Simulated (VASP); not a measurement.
Consider the following.

```yaml
crystal:
  lattice:
    - [0.00000, 2.86715, 2.86715]
    - [2.86715, 0.00000, 2.86715]
    - [2.86715, 2.86715, 0.00000]
  atoms:
    - { symbol: Zn, position: [0.98692, 0.01308, 0.98692] }
    - { symbol: Se, position: [0.25000, 0.25000, 0.25000] }
```

Method: PBE GGA, VASP's PBE PAW potentials (set 64) (plane waves; VASP). Run with 480 eV cut-off, 8×8×8 Γ-centred mesh, Gaussian smearing of 0.050 eV, potentials Zn Se.

### Question
Which forces act on the atoms, in eV/Å?

### Answer

```json
[
 {"atom": "Zn1", "Fx": "0.000", "Fy": "0.377", "Fz": "0.000"},
 {"atom": "Se2", "Fx": "0.000", "Fy": "-0.377", "Fz": "0.000"}
]
```

### Question
Give the stress tensor in GPa (positive for a compressed cell).

### Answer

```
 0.33   0.00  -1.20
 0.00   0.21   0.00
-1.20   0.00   0.33
```
The pressure is its mean diagonal, 0.29 GPa.

The compound is ZnSe in the zinc blende structure. This cell was strained or had an atom moved on purpose.
